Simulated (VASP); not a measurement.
All values below come from HSE06 screened hybrid, VASP's PBE PAW potentials (set 64) (plane waves; VASP 6.6.1).

A VASP calculation is set up with these files.

INCAR:
```
! general
SYSTEM   = Sr(ZnAs)2
PREC     = Accurate
ENCUT    = 400
LREAL    = .FALSE.
LASPH    = .TRUE.
ISYM     = 3

! electronic loop
EDIFF    = 1E-6
NELM     = 60
ALGO     = Normal
LMAXMIX  = 4

! smearing
ISMEAR   = 0
SIGMA    = 0.05

! functional
GGA      = PE
LHFCALC  = .TRUE.
AEXX     = 0.25
HFSCREEN = 0.2
PRECFOCK = Fast

! ions
ISIF     = 2

! output
LWAVE    = .FALSE.
LCHARG   = .FALSE.
```

**KPOINTS_OPT**
```
named points and PBE's band edges
9
Reciprocal
  0.000000   0.000000   0.000000 1 ! GAMMA
  0.000000   0.000000   0.500000 1 ! A
  0.333330   0.333330   0.000000 1 ! K
  0.333330   0.333330   0.500000 1 ! H
  0.500000   0.000000   0.000000 1 ! M
  0.500000   0.000000   0.500000 1 ! L
  0.000000   0.000000   0.055560 1 ! near an edge
  0.000000   0.000000   0.111110 1 ! near an edge
  0.000000   0.000000   0.166670 1 ! near an edge
```

**KPOINTS**
```
Automatic mesh
0
gamma
  4 4 2
```

### POSCAR
```
Sr(ZnAs)2
1
    4.2584228723    -0.0000000000     0.0000000000
   -2.1292114361     3.6879022027     0.0000000000
    0.0000000000     0.0000000000     7.3046355133
Sr Zn As
1 2 2
Direct
  0.0000000000   0.0000000000   0.0000000000
  0.6666670000   0.3333330000   0.3710630106
  0.3333330000   0.6666670000   0.6289369894
  0.6666670000   0.3333330000   0.7294030079
  0.3333330000   0.6666670000   0.2705969921
```

POTCAR, in this order: Sr_sv Zn As (PBE.64 set). Program: vasp_std. Read from the step before: WAVECAR.

Q: Estimate the energy per atom (σ→0), pressure, band gap (over the mesh, the named points and PBE's band edges).

A: 
```json
{
 "energy per atom (σ→0)": "-371.2 kJ/mol of atoms",
 "band gap (over the mesh, the named points and PBE's band edges)": "1.08 eV",
 "pressure": "-1.00 GPa"
}
```

### OSZICAR
```
...
DAV:   7    -0.192373753582E+02    0.34662E-04   -0.21548E-05   572   0.347E-02    0.149E-01
DAV:   8    -0.192373626174E+02    0.12741E-04   -0.69383E-06   448   0.148E-02    0.822E-02
DAV:   9    -0.192373583667E+02    0.42507E-05   -0.22346E-06   354   0.829E-03    0.452E-02
DAV:  10    -0.192373569634E+02    0.14033E-05   -0.64901E-07   224   0.526E-03    0.251E-02
DAV:  11    -0.192373565086E+02    0.45483E-06   -0.27997E-07   224   0.359E-03
   1 F= -.19237357E+02 E0= -.19237357E+02  d E =-.513478E-22
       N       E                     dE             ncg
       N       E                     dE             ncg
```

The structure comes from a computed database's SrZn2As2 entry (P-3m1); how it stands against other phases isn't given here. It was relaxed first with PBE, not HSE06, so the pressure here is HSE06's at PBE's geometry. The k-mesh is coarse (spacing up to 0.43 per Å, 2π included), so the numbers may not be converged in it.
